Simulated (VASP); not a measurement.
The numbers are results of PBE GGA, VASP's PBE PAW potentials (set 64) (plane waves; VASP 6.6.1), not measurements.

A VASP calculation is set up with these files.

**INCAR**
```
LWAVE  =  .FALSE.
ISIF  =  2   # forces and stress, cell fixed
ISMEAR  =  1   # Methfessel-Paxton
PREC  =  Accurate
LREAL  =  .FALSE.   # projection in real space or not
SIGMA  =  0.1
ENCUT  =  520   # plane-wave cut-off (eV)
LMAXMIX  =  4
GGA  =  PE   # PBE
EDIFF  =  1E-6   # SCF stop (eV)
NELM  =  100   # most electronic steps
SYSTEM  =  VN
ALGO  =  Normal   # blocked Davidson
LCHARG  =  .FALSE.
LASPH  =  .TRUE.
```

### KPOINTS
```
Automatic mesh
0
Gamma
3 3 3
0 0 0
```

**POSCAR**
```
VN
1
    0.0000000000     2.0700000000     2.0700000000
    2.0700000000     0.0000000000     2.0700000000
    2.0700000000     2.0700000000     0.0000000000
V N
1 1
Direct
  0.0000000000   0.0000000000   0.0000000000
  0.5000000000   0.5000000000   0.5000000000
```

POTCAR, in this order: V_sv N (PBE.64 set). Program: vasp_std.

Output of the run:

**OUTCAR**
```
 ion  position               nearest neighbor table
   1  0.000  0.000  0.000-   2 2.07   2 2.07   2 2.07   2 2.07   2 2.07   2 2.07
   2  0.500  0.500  0.500-   1 2.07   1 2.07   1 2.07   1 2.07   1 2.07   1 2.07
  LATTYP: Found a face centered cubic cell.
 ALAT       =     4.1400000000
 Subroutine PRICEL returns:
 Original cell was already a primitive cell.
 Subroutine GETGRP returns: Found 48 space group operations
The static configuration has the point symmetry O_h .
The dynamic configuration has the point symmetry O_h .
 Subroutine INISYM returns: Found 48 space group operations
 Subroutine IBZKPT returns following result:
 Found      4 irreducible k-points:

 Following reciprocal coordinates:
            Coordinates               Weight
  0.000000  0.000000  0.000000      1.000000
  0.333333  0.000000  0.000000      8.000000
  0.333333  0.333333  0.000000      6.000000
 -0.333333  0.333333  0.000000     12.000000
   k-points           NKPTS =      4   k-points in BZ     NKDIM =      4   number of bands    NBANDS=     13
   number of dos      NEDOS =    301   number of ions     NIONS =      2
   total plane-waves  NPLWV =  13824
   dimension x,y,z NGX =    24 NGY =   24 NGZ =   24
   dimension x,y,z NGXF=    48 NGYF=   48 NGZF=   48
   ions per type =               1   1
   PREC   = accura    normal or accurate (medium, high low for compatibility)
   ISTART =      0    job   : 0-new  1-cont  2-samecut
   ICHARG =      2    charge: 1-file 2-atom 10-const
   ISPIN  =      1    spin polarized calculation?
   LNONCOLLINEAR =      F non collinear calculations
   LSORBIT =      F    spin-orbit coupling
   INIWAV =      1    electr: 0-lowe 1-rand  2-diag
   ENCUT  =  520.0 eV  38.22 Ry    6.18 a.u.   5.44  5.44  5.44*2*pi/ulx,y,z
   NELM   =    100;   NELMIN=  2; NELMDL= -5     # of ELM steps
   EDIFF  = 0.1E-05   stopping-criterion for ELM
   LREAL  =      F    real-space projection
   NLSPLINE    = F    spline interpolate recip. space projectors
   LMAXMIX     =    4 max onsite mixed and CHGCAR
   VOSKOWN=      0    Vosko Wilk Nusair interpolation
...
```

**OSZICAR**
```
       N       E                     dE             d eps       ncg     rms          rms(c)
DAV:   1     0.146290839852E+03    0.14629E+03   -0.97915E+03   104   0.154E+03
DAV:   2    -0.161484386670E+02   -0.16244E+03   -0.15512E+03   114   0.415E+02
DAV:   3    -0.242973992005E+02   -0.81490E+01   -0.81089E+01   109   0.942E+01
DAV:   4    -0.244127619311E+02   -0.11536E+00   -0.11531E+00   124   0.111E+01
DAV:   5    -0.244143489433E+02   -0.15870E-02   -0.15870E-02   122   0.112E+00    0.291E+01
DAV:   6    -0.201710048921E+02    0.42433E+01   -0.35403E+01   122   0.737E+01    0.115E+01
DAV:   7    -0.192480858402E+02    0.92292E+00   -0.12364E+01   109   0.404E+01    0.100E+01
DAV:   8    -0.189888349391E+02    0.25925E+00   -0.94499E-01   117   0.149E+01    0.118E+00
DAV:   9    -0.189822132051E+02    0.66217E-02   -0.31928E-02   104   0.249E+00    0.472E-01
DAV:  10    -0.189816325903E+02    0.58061E-03   -0.37483E-03   114   0.679E-01    0.261E-01
DAV:  11    -0.189814816835E+02    0.15091E-03   -0.13040E-03   104   0.534E-01    0.776E-02
DAV:  12    -0.189814593368E+02    0.22347E-04   -0.43770E-05   104   0.105E-01    0.677E-02
DAV:  13    -0.189814407262E+02    0.18611E-04   -0.72702E-05   104   0.127E-01    0.646E-03
DAV:  14    -0.189814407746E+02   -0.48407E-07   -0.11163E-06    67   0.133E-02
   1 F= -.18981441E+02 E0= -.18977444E+02  d E =-.119889E-01
```

### OUTCAR
```
------------------------ aborting loop because EDIFF is reached ----------------------------------------
  FORCE on cell =-STRESS in cart. coord.  units (eV):
  Direction    XX          YY          ZZ          XY          YZ          ZX
  --------------------------------------------------------------------------------------
  Total        0.0683746      0.0683746      0.0683746     -0.0000000      0.0000000     -0.0000000
  in kB        6.1753865      6.1753865      6.1753865     -0.0000000      0.0000000     -0.0000000
  external PRESSURE =       6.1753865 kB  Pullay stress =       0.0000000 kB
  volume of cell :       17.74
      direct lattice vectors                 reciprocal lattice vectors
     0.000000000  2.070000000  2.070000000    -0.241545894  0.241545894  0.241545894
     2.070000000  0.000000000  2.070000000     0.241545894 -0.241545894  0.241545894
     2.070000000  2.070000000  0.000000000     0.241545894  0.241545894 -0.241545894
  FREE ENERGIE OF THE ION-ELECTRON SYSTEM (eV)
  ---------------------------------------------------
  free  energy   TOTEN  =       -18.9814407746 eV

  energy  without entropy=      -18.9694519059  energy(sigma->0) =      -18.97744449
```
(Selected blocks of OUTCAR.)

The compound is VN in the rock salt structure, which distorts at low temperature. The cell was not relaxed at this level. The k-mesh is coarse (spacing up to 0.88 per Å, 2π included), so the numbers may not be converged in it. The run is one of a series of settings (KPOINTS 3×3×3 Γ-centred mesh against the base run), some of them coarse on purpose. The run is not spin-polarised, so no magnetic state was tried. VASP warned that the highest band is occupied, so more bands are needed.
